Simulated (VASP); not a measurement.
**CeInCu (space group P-6m2): computed properties**

The numbers are results of PBEsol GGA, VASP's PBE PAW potentials (set 64) (plane waves; VASP 6.6.1), not measurements.

* **space group**: P-6m2 (187)
* **cell**: a = b = 4.690 Å, c = 3.336 Å, α = β = 90.00°, γ = 120.00°
* **volume per atom**: 21.18 Å³/atom
* **band gap (over mesh and band path)**: none (metal, semimetal or under 0.01 eV)
* **cell moment**: 0.70 μB
* **band gap with spin-orbit coupling**: none (metallic)
* **density**: 8.32 g/cm³

Space group P-6m2 (No. 187); a = b = 4.690 Å, c = 3.336 Å, α = β = 90.00°, γ = 120.00°

| atom | site | symmetry | x | y | z |
|---|---|---|---|---|---|
| Ce | 1a | -6m2 | 0.0000 | 0.0000 | 0.0000 |
| In | 1d | -6m2 | 0.3333 | 0.6667 | 0.5000 |
| Cu | 1f | -6m2 | 0.6667 | 0.3333 | 0.5000 |

The run has a spin-polarised start. With one Ce atom per cell, only ferromagnetic order could form; antiferromagnetic order wasn't tried. The Ce 4f electrons are treated as valence without a Hubbard U, which tends to delocalise them too much, so the moment and the volume may be too small. Unless said otherwise, spin-orbit coupling is left out, though it shifts the bands of the heavy elements here.

The structure comes from a computed database's CeInCu entry (P-6m2); how it stands against other phases isn't given here. It was relaxed first, which changed the volume by -8 %. Symmetry was kept, so distortions that lower it aren't found.
